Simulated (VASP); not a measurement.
A 62-atom supercell of GaP (zinc blende) holds Ga vacancy with a neighbouring P vacancy in charge state -1. Its atoms are relaxed twice with PBE, with the total moment held at 1 and at 3 μB, and the energies are HSE06 single points at these PBE geometries. Calculation: HSE06 screened hybrid, VASP's PBE PAW potentials (set 64) (plane waves; VASP). Settings: PREC = Normal, LREAL = Auto, ISYM = 0, NELECT = 249.0, EDIFF = 1E-5, 400 eV cut-off, 1×1×1 Γ-centred mesh, Gaussian smearing of 0.050 eV, potentials Ga P.

The cell is charged, with a uniform compensating background. The supercell is sampled at Γ alone, which is coarse: total energies, pressure and levels can be off, energies of defects by several tenths of an eV.

**Question.** Which spin state lies lower, and by how much?

**Answer.** The state with 1 μB lies lower, by 1.22 eV.

The cell is a supercell with a defect, built from GaP (zinc blende). The cell's shape comes from a PBE relaxation.
